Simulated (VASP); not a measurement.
# CoGe (P4/mmm) in VASP: further runs

CoGe is run at these levels: PBEsol; tasks: relaxation of cell and atoms, single point.

All numbers are computed with VASP 6.6.1; they aren't measurements. Logs are shortened: lines on timing, memory, paths and dates and some standing lists are left out, and cuts for length are marked.

## 1. The cell of the first run

It takes space group P4/mmm (No. 123, tetragonal). The conventional cell has a = 2.862 Å, b = 2.862 Å, c = 2.892 Å, α = 90.00°, β = 90.00°, γ = 90.00°. Within 3.3 Å of Co (site symmetry 4/mmm) lie 8 Ge at 2.49 Å and 6 Co at 2.86 to 2.89 Å. Ge (site symmetry 4/mmm) has 8 Co at 2.49 Å and 6 Ge at 2.86 to 2.89 Å within 3.3 Å.

## 2. Relaxation of cell and atoms, PBEsol, collinear spin, ferromagnetic start

INCAR

```
PREC = Accurate ; ENCUT = 600
EDIFF = 1E-7 ; ISMEAR = 0
SIGMA = 0.1 ; LREAL = F
LASPH = T ; NELM = 150
ALGO = Normal ; ISIF = 3
LWAVE = F ; LCHARG = F
ISPIN = 2 ; MAGMOM = 3.5 0
LORBIT = 11 ; LMAXMIX = 4
GGA = PS ; IBRION = 2
NSW = 80 ; EDIFFG = -0.01
```

KPOINTS

```
Automatic mesh
0
Gamma
  14 14 14
```

POSCAR

```
CoGe
1.0
    2.8616935883      0.0000000000      0.0000000000
    0.0000000000      2.8616935883      0.0000000000
    0.0000000000      0.0000000000      2.8919107470
Co Ge
1 1
Direct
    0.0000000000      0.0000000000      0.0000000000
    0.5000000000      0.5000000000      0.5000000000
```

Potentials or basis: VASP PAW PBE potentials, release 64 (Co, Ge_d).

Started as:

```sh
> cat potpaw_PBE.64/Co/POTCAR potpaw_PBE.64/Ge_d/POTCAR > POTCAR
> mpirun -np 1 vasp_std > vasp.out
```

OUTCAR:

```text
PREC = Accurate
   ENCUT = 600
   EDIFF = 1E-7
   ISMEAR = 0
   LREAL = F
   LASPH = T
   NELM = 150
   ISIF = 3
   ISPIN = 2
   LORBIT = 11
   GGA = PS
   IBRION = 2
   NSW = 80
   EDIFFG = -0.01

 ion  position               nearest neighbor table
   1  0.000  0.000  0.000-   2 2.49   2 2.49   2 2.49   2 2.49   2 2.49   2 2.49   2 2.49   2 2.49

   2  0.500  0.500  0.500-   1 2.49   1 2.49   1 2.49   1 2.49   1 2.49   1 2.49   1 2.49   1 2.49

  LATTYP: Found a simple tetragonal cell.
 ALAT       =     2.8616935883
 C/A-ratio  =     1.0105591873

  Lattice vectors:

 A1 = (   2.8616935883,   0.0000000000,   0.0000000000)
 A2 = (   0.0000000000,   2.8616935883,   0.0000000000)
 A3 = (   0.0000000000,   0.0000000000,   2.8919107470)

Analysis of symmetry for initial positions (statically):
=====================================================================
 Subroutine PRICEL returns:
 Original cell was already a primitive cell.

 Routine SETGRP: Setting up the symmetry group for a
 simple tetragonal supercell.

 Subroutine GETGRP returns: Found 16 space group operations
 (whereof 16 operations were pure point group operations)
 out of a pool of 16 trial point group operations.

The static configuration has the point symmetry D_4h.

Analysis of symmetry for dynamics (positions and initial velocities):
=====================================================================
 Subroutine PRICEL returns:
 Original cell was already a primitive cell.

 Routine SETGRP: Setting up the symmetry group for a
 simple tetragonal supercell.

 Subroutine GETGRP returns: Found 16 space group operations
 (whereof 16 operations were pure point group operations)
 out of a pool of 16 trial point group operations.

The dynamic configuration has the point symmetry D_4h.

Analysis of structural, dynamic, and magnetic symmetry:
=====================================================================
 Subroutine PRICEL returns:
 Original cell was already a primitive cell.

 Routine SETGRP: Setting up the symmetry group for a
 simple tetragonal supercell.

 Subroutine GETGRP returns: Found 16 space group operations
 (whereof 16 operations were pure point group operations)
 out of a pool of 16 trial point group operations.

The overall configuration has the point symmetry D_4h.

 Subroutine INISYM returns: Found 16 space group operations
 (whereof 16 operations are pure point group operations),
 and found     1 'primitive' translations

----------------------------------------------------------------------------------------

                                     Primitive cell

  volume of cell :      23.6827

  direct lattice vectors                    reciprocal lattice vectors
     2.861693588  0.000000000  0.000000000     0.349443422  0.000000000  0.000000000
     0.000000000  2.861693588  0.000000000     0.000000000  0.349443422  0.000000000
     0.000000000  0.000000000  2.891910747     0.000000000  0.000000000  0.345792138

  length of vectors
     2.861693588  2.861693588  2.891910747     0.349443422  0.349443422  0.345792138

  position of ions in fractional coordinates (direct lattice)
     0.000000000  0.000000000  0.000000000
     0.500000000  0.500000000  0.500000000

  ion indices of the primitive-cell ions
   primitive index   ion index
                 1           1
                 2           2

----------------------------------------------------------------------------------------

 KPOINTS: Automatic mesh

Automatic generation of k-mesh.
 Grid dimensions read from file:
 generate k-points for:   14   14   14

 Generating k-lattice:

  Cartesian coordinates                     Fractional coordinates (reciprocal lattice)
     0.024960244  0.000000000  0.000000000     0.071428571  0.000000000  0.000000000
     0.000000000  0.024960244  0.000000000     0.000000000  0.071428571  0.000000000
     0.000000000  0.000000000  0.024699438     0.000000000  0.000000000  0.071428571

  Length of vectors
     0.024960244  0.024960244  0.024699438

  Shift w.r.t. Gamma in fractional coordinates (k-lattice)
     0.000000000  0.000000000  0.000000000

 Subroutine IBZKPT returns following result:
 ===========================================

 Found    288 irreducible k-points:

 Following reciprocal coordinates:
            Coordinates               Weight
  0.000000  0.000000  0.000000      1.000000
  0.071429  0.000000  0.000000      4.000000
  0.142857  0.000000  0.000000      4.000000
  0.214286  0.000000  0.000000      4.000000
  0.285714  0.000000  0.000000      4.000000
  0.357143  0.000000  0.000000      4.000000
[... 16 lines left out ...]
  0.285714  0.214286  0.000000      8.000000
  0.357143  0.214286  0.000000      8.000000
 [... further k-points ...]
   k-points           NKPTS =    288   k-points in BZ     NKDIM =    288   number of bands    NBANDS=     17
   number of dos      NEDOS =    301   number of ions     NIONS =      2
   total plane-waves  NPLWV =  13824
   dimension x,y,z NGX =    24 NGY =   24 NGZ =   24
   dimension x,y,z NGXF=    48 NGYF=   48 NGZF=   48
   ions per type =               1   1
   NGX,Y,Z   is equivalent  to a cutoff of  13.94, 13.94, 13.80 a.u.
   NGXF,Y,Z  is equivalent  to a cutoff of  27.88, 27.88, 27.59 a.u.
 SYSTEM =  unknown system
   PREC   = accura    normal or accurate (medium, high low for compatibility)
   ISTART =      0    job   : 0-new  1-cont  2-samecut
   ICHARG =      2    charge: 1-file 2-atom 10-const
   ISPIN  =      2    spin polarized calculation?
   LNONCOLLINEAR =      F non collinear calculations
   LSORBIT =      F    spin-orbit coupling
   LASPH  =      T    aspherical Exc in radial PAW
   ENCUT  =  600.0 eV  44.10 Ry    6.64 a.u.   5.72  5.72  5.78*2*pi/ulx,y,z
   NELM   =    150;   NELMIN=  2; NELMDL= -5     # of ELM steps
   EDIFF  = 0.1E-06   stopping-criterion for ELM
   LREAL  =      F    real-space projection
   EDIFFG = -.1E-01   stopping-criterion for IOM
   NSW    =     80    number of steps for IOM
   IBRION =      2    ionic relax: 0-MD 1-quasi-New 2-CG
   NFREE  =      1    steps in history (QN), initial steepest desc. (CG)
   ISIF   =      3    stress and relaxation
   ISYM   =      2    0-nonsym 1-usesym 2-fastsym
   POTIM  = 0.5000    time-step for ionic-motion
   TEBEG  =    0.0;   TEEND  =   0.0 temperature during run
   PSTRESS=    0.0 pullay stress
   NELECT =      23.0000    total number of electrons
   NUPDOWN=      -1.0000    fix difference up-down
   EMIN   =  10.00;   EMAX   =-10.00  energy-range for DOS
   EFERMI =   0.00;   METHOD = LEGACY
   ISMEAR =     0;   SIGMA  =   0.10  broadening in eV -4-tet -1-fermi 0-gaus
   EFERMI_NEDOS =   21; number of points for ismear=-14 and -15
   IALGO  =     38    algorithm
   IMIX   =      4    mixing-type and parameters
     AMIX     =   0.40;   BMIX     =  1.00
     AMIX_MAG =   1.60;   BMIX_MAG =  1.00
  volume/ion in A,a.u.               =      11.84        79.91
  Fermi-wavevector in a.u.,A,eV,Ry     =   1.621214  3.063651 35.760674  2.628335
  Thomas-Fermi vector in A             =   2.715027
   LORBIT       =     11    0 simple, 1 ext, 2 COOP (PROOUT), +10 PAW based schemes
   GGA     = PS    functional components
   LHFCALC =     F    Hartree Fock is set to
   AEXX    =    0.0000 exact exchange contribution
   IVDW    =     0    specifies the selected vdW correction
   LEPSILON=     F    determine dielectric tensor
   LRPA    =     F    only Hartree local field effects (RPA)
 conjugate gradient relaxation of ions
 spin polarized calculation
 Gauss-broadening in eV      SIGMA  =   0.10
  energy-cutoff  :      600.00
  volume of cell :       23.68
 maximum number of plane-waves:       812
 NGX is ok and might be reduce to    24
   NGX = 11   NGY = 11   NGZ = 11

--------------------------------------- Ionic step        1  -------------------------------------------

 number of electron      22.9999995 magnetization       0.6577910

 Free energy of the ion-electron system (eV)
  ---------------------------------------------------
  ext. energy  EPLUGINS =         0.00000000
  ---------------------------------------------------
  free energy    TOTEN  =       -12.90044379 eV

  energy without entropy =      -12.89028818  energy(sigma->0) =      -12.89536599

------------------------ aborting loop because EDIFF is reached ----------------------------------------

  FORCE on cell =-STRESS in cart. coord.  units (eV):
  Direction    XX          YY          ZZ          XY          YZ          ZX
  --------------------------------------------------------------------------------------
  -------------------------------------------------------------------------------------
  Total        0.2963655      0.2963655      0.2767708      0.0000000     -0.0000000      0.0000000
  in kB       20.0496599     20.0496599     18.7240450      0.0000000     -0.0000000      0.0000000
  external PRESSURE =      19.6077882 kB  Pullay stress =       0.0000000 kB
[... 237 lines left out ...]
  energy  without entropy=      -12.8928448593  energy(sigma->0) =      -12.89754485

--------------------------------------- Ionic step        8  -------------------------------------------

 number of electron      23.0000007 magnetization       0.6932582

 Free energy of the ion-electron system (eV)
  ---------------------------------------------------
  ext. energy  EPLUGINS =         0.00000000
  ---------------------------------------------------
  free energy    TOTEN  =       -12.90227084 eV

  energy without entropy =      -12.89281462  energy(sigma->0) =      -12.89754273

 E-fermi :  10.9413     XC(G=0): -13.4695

 val. band max:       10.9408527168   @ k =   0.4286   0.3571   0.0000
 cond. band min:      10.9430989227   @ k =   0.0000   0.0000   0.2857
 fundamental gap:      0.0022462059
 Fermi energy:        10.9412827594

 spin component 1

 k-point     1 :       0.0000    0.0000    0.0000
  band No.  band energies     occupation
      1     -14.1091      1.00000
      2     -14.1086      1.00000
      3     -13.9719      1.00000
      4     -13.9719      1.00000
      5     -13.9718      1.00000
      6      -3.3026      1.00000
[... 9 lines left out ...]
     16      20.1048      0.00000
     17      20.2573      0.00000
[... 443 lines left out ...]
      1     -14.0684      1.00000
      2     -14.0293      1.00000
      3     -14.0046      1.00000
      4     -13.9848      1.00000
      5     -13.9809      1.00000
      6      -0.3777      1.00000
[... 9 lines left out ...]
     16      21.4205      0.00000
     17      24.5916      0.00000

 [... further k-points ...]

 spin component 2

 k-point     1 :       0.0000    0.0000    0.0000
  band No.  band energies     occupation
      1     -14.1065      1.00000
      2     -14.1060      1.00000
      3     -13.9695      1.00000
      4     -13.9695      1.00000
      5     -13.9695      1.00000
      6      -3.2849      1.00000
[... 9 lines left out ...]
     16      20.3750      0.00000
     17      20.3951      0.00000
[... 443 lines left out ...]
      1     -14.0659      1.00000
      2     -14.0269      1.00000
      3     -14.0022      1.00000
      4     -13.9825      1.00000
      5     -13.9783      1.00000
      6      -0.3591      1.00000
[... 9 lines left out ...]
     16      21.5169      0.00000
     17      24.6683      0.00000

 [... further k-points ...]
[... 5 lines left out ...]
  --------------------------------------------------------------------------------------
  -------------------------------------------------------------------------------------
  Total       -0.0152930     -0.0152930     -0.0197514      0.0000000     -0.0000000      0.0000000
  in kB       -1.0218150     -1.0218150     -1.3197119      0.0000000     -0.0000000      0.0000000
  external PRESSURE =      -1.1211139 kB  Pullay stress =       0.0000000 kB
[... 17 lines left out ...]
  FREE ENERGIE OF THE ION-ELECTRON SYSTEM (eV)
  ---------------------------------------------------
  free  energy   TOTEN  =       -12.9022708385 eV

  energy  without entropy=      -12.8928146185  energy(sigma->0) =      -12.89754273

 reached required accuracy - stopping structural energy minimisation

 total charge

# of ion       s       p       d       tot
------------------------------------------
    1        0.394   0.476   7.527   8.397
    2        1.118   1.211  10.134  12.463
--------------------------------------------------
tot          1.512   1.687  17.660  20.860

 magnetization (x)

# of ion       s       p       d       tot
------------------------------------------
    1        0.009   0.000   0.688   0.697
    2        0.008   0.007  -0.009   0.006
--------------------------------------------------
tot          0.017   0.007   0.679   0.704
```

Run time: 7 min. Hardware: 1 thread of Intel Xeon Platinum 8559C (Emerald Rapids), shared host; peak memory 0.36 GiB.

What came out:

```yaml
Free_energy: -12.9023 eV
Relaxed_volume: 11.99 Å³/atom
Relaxed_cell: a = 2.883 Å, b = 2.883 Å, c = 2.885 Å, α = 90.00°, β = 90.00°, γ = 90.00°
Space_group_after_relaxing_to_0.05_Å: Pm-3m (No. 221)
Energy_gained_by_relaxing: 0.9 meV/atom
Ionic_steps: 8
Pressure_after_relaxing: -0.1 GPa
Net_moment: 0.69 μB per cell
Site_moments: Co +0.70; Ge +0.01 μB
Valence_electrons_inside_the_program's_atomic_spheres: Co 8.40; Ge 12.46
```

Step by step:
| step | energy change (eV) | largest force (eV/Å) | pressure (GPa) | volume (Å³) |
| --- | --- | --- | --- | --- |
| 1 | 0.0000 | 0.0000 | 1.96 | 23.68 |
| 2 | -0.0005 | 0.0000 | -1.51 | 24.18 |
| 3 | -0.0017 | 0.0000 | -0.02 | 23.95 |
| 4 | -0.0017 | 0.0000 | 0.18 | 23.95 |
| 5 | -0.0017 | 0.0000 | 0.02 | 23.95 |
| 6 | -0.0018 | 0.0000 | -0.05 | 23.97 |
| 7 | -0.0018 | 0.0000 | -0.24 | 24.00 |
| 8 | -0.0018 | 0.0000 | -0.11 | 23.98 |

Final structure:
```
Co Ge
1.0
     2.88306    0.00000    0.00000
     0.00000    2.88306    0.00000
     0.00000    0.00000    2.88485
Co Ge
1 1
Direct
  0.00000 0.00000 0.00000
  0.50000 0.50000 0.50000
```

Levels at points of the mesh, in eV from the Fermi level:
Spin up:
| k point | band 9 | band 10 | band 11 | band 12 | band 13 | band 14 | band 15 | band 16 |
| --- | --- | --- | --- | --- | --- | --- | --- | --- |
| (0.00, 0.00, 0.00) | -1.44 | -1.44 | -1.44 | 2.76 | 2.78 | 2.78 | 9.16 | 9.16 |
| (0.50, 0.00, 0.00) | -2.61 | -2.60 | -1.39 | -0.86 | 7.59 | 7.60 | 9.36 | 10.89 |
| (0.50, 0.50, 0.00) | -3.52 | -2.01 | -2.01 | -1.12 | 0.49 | 1.91 | 7.81 | 13.62 |
| (0.00, 0.00, 0.50) | -2.61 | -2.61 | -1.39 | -0.86 | 7.60 | 7.60 | 9.37 | 10.91 |
| (0.50, 0.00, 0.50) | -3.52 | -2.00 | -2.00 | -1.12 | 0.49 | 1.91 | 7.83 | 13.63 |
| (0.50, 0.50, 0.50) | -3.77 | -1.09 | -1.08 | 2.39 | 2.39 | 2.39 | 3.04 | 3.04 |
Spin down:
```
           k point  band 8  band 9  band 10  band 11  band 12  band 13  band 14  band 15
(0.00, 0.00, 0.00)   -2.78   -0.93    -0.93    -0.93     2.78     2.80     2.80     9.42
(0.50, 0.00, 0.00)   -2.33   -2.20    -2.20    -0.88     0.12     7.71     7.73     9.35
(0.50, 0.50, 0.00)   -4.96   -2.94    -1.54    -1.54    -0.09     0.94     2.41     7.82
(0.00, 0.00, 0.50)   -2.33   -2.20    -2.20    -0.88     0.11     7.72     7.72     9.35
(0.50, 0.00, 0.50)   -4.96   -2.94    -1.54    -1.53    -0.09     0.94     2.40     7.84
(0.50, 0.50, 0.50)   -5.26   -3.76    -0.05    -0.05     2.43     2.43     2.43     3.39
```

Caveat: the PAW data sets were made with another functional, which shifts forces and pressure a little.

(Part 1 of 2 ends here.)
